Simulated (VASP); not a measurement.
Calculation: PBE GGA, VASP's PBE PAW potentials (set 64) (plane waves; VASP).

VASP ran on this input.

INCAR:
```
ALGO  =  Normal
EDIFF  =  1E-7
ENCUT  =  480
GGA  =  PE
ISIF  =  2
ISMEAR  =  0
LASPH  =  T
LCHARG  =  F
LMAXMIX  =  4
LREAL  =  F
LWAVE  =  F
NELM  =  100
PREC  =  Accurate
SIGMA  =  0.05
SYSTEM  =  CsBr
```

### KPOINTS
```
Automatic
0
G
  6 6 6
```

### POSCAR
```
CsBr
1
    4.3864558961     0.0000000000     0.0000000000
    0.0000000000     4.3864558961     0.0000000000
    0.0000000000     0.0000000000     4.3864558961
Cs Br
1 1
Direct
 -0.0113987240   0.0000000000   0.0000000000
  0.5000000000   0.5000000000   0.5000000000
```

POTCAR, in this order: Cs_sv Br (PBE.64 set). Program: vasp_std.

What VASP printed:

File OUTCAR:
```
 ion  position               nearest neighbor table
   1  0.989  0.000  0.000-
   2  0.500  0.500  0.500-
  LATTYP: Found a simple cubic cell.
 ALAT       =     4.3864558961
 Subroutine PRICEL returns:
 Original cell was already a primitive cell.
 Subroutine GETGRP returns: Found  8 space group operations
The static configuration has the point symmetry C_4v.
The dynamic configuration has the point symmetry C_4v.
 Subroutine INISYM returns: Found  8 space group operations
 Subroutine IBZKPT returns following result:
 Found     40 irreducible k-points:

 Following reciprocal coordinates:
            Coordinates               Weight
  0.000000  0.000000  0.000000      1.000000
  0.166667  0.000000  0.000000      2.000000
  0.000000  0.166667  0.000000      4.000000
  0.333333  0.000000  0.000000      2.000000
  0.000000  0.333333  0.000000      4.000000
  0.500000  0.000000  0.000000      1.000000
  0.000000  0.500000  0.000000      2.000000
  0.166667  0.166667  0.000000      8.000000
  0.000000  0.166667  0.166667      4.000000
...
```

OSZICAR:
```
       N       E                     dE             d eps       ncg     rms          rms(c)
DAV:   1     0.958360516947E+02    0.95836E+02   -0.63522E+03   960   0.105E+03
DAV:   2     0.106960151013E+01   -0.94766E+02   -0.88287E+02  1460   0.176E+02
DAV:   3    -0.623179909919E+01   -0.73014E+01   -0.72780E+01  1224   0.566E+01
DAV:   4    -0.630563508005E+01   -0.73836E-01   -0.73818E-01  1100   0.686E+00
DAV:   5    -0.630627917021E+01   -0.64409E-03   -0.64404E-03  1220   0.624E-01    0.180E+00
DAV:   6    -0.606082805983E+01    0.24545E+00   -0.37044E-01  1096   0.305E+00    0.110E+00
DAV:   7    -0.602005654607E+01    0.40772E-01   -0.18504E-01  1160   0.220E+00    0.593E-01
DAV:   8    -0.602298303651E+01   -0.29265E-02   -0.13111E-02  1108   0.806E-01    0.959E-02
DAV:   9    -0.602344133556E+01   -0.45830E-03   -0.23417E-03  1160   0.296E-01    0.796E-02
DAV:  10    -0.602349583061E+01   -0.54495E-04   -0.16075E-04  1108   0.104E-01    0.114E-02
DAV:  11    -0.602350184362E+01   -0.60130E-05   -0.32560E-05  1200   0.358E-02    0.465E-03
DAV:  12    -0.602350183898E+01    0.46398E-08   -0.71328E-06  1124   0.167E-02    0.118E-03
DAV:  13    -0.602350184684E+01   -0.78570E-08   -0.18351E-07  1116   0.338E-03
   1 F= -.60235018E+01 E0= -.60235018E+01  d E =-.680447E-11
```

**OUTCAR**
```
------------------------ aborting loop because EDIFF is reached ----------------------------------------
  FORCE on cell =-STRESS in cart. coord.  units (eV):
  Direction    XX          YY          ZZ          XY          YZ          ZX
  --------------------------------------------------------------------------------------
  Total        0.0339201      0.0349652      0.0349652     -0.0000000      0.0000000      0.0000000
  in kB        0.6439128      0.6637517      0.6637517     -0.0000000      0.0000000      0.0000000
  external PRESSURE =       0.6571387 kB  Pullay stress =       0.0000000 kB
  volume of cell :       84.40
      direct lattice vectors                 reciprocal lattice vectors
     4.386455896  0.000000000  0.000000000     0.227974480  0.000000000  0.000000000
     0.000000000  4.386455896  0.000000000     0.000000000  0.227974480  0.000000000
     0.000000000  0.000000000  4.386455896     0.000000000  0.000000000  0.227974480
 POSITION                                       TOTAL-FORCE (eV/Angst)
 -----------------------------------------------------------------------------------
      4.33646      0.00000      0.00000         0.029035      0.000000     -0.000000
      2.19323      2.19323      2.19323        -0.029035      0.000000      0.000000
 -----------------------------------------------------------------------------------
    total drift:                                0.000173      0.000000      0.000000
  FREE ENERGIE OF THE ION-ELECTRON SYSTEM (eV)
  ---------------------------------------------------
  free  energy   TOTEN  =        -6.0235018468 eV

  energy  without entropy=       -6.0235018468  energy(sigma->0) =       -6.02350185
```
(Selected blocks of OUTCAR.)

The compound is CsBr in the CsCl type structure. This cell was strained or had an atom moved on purpose.
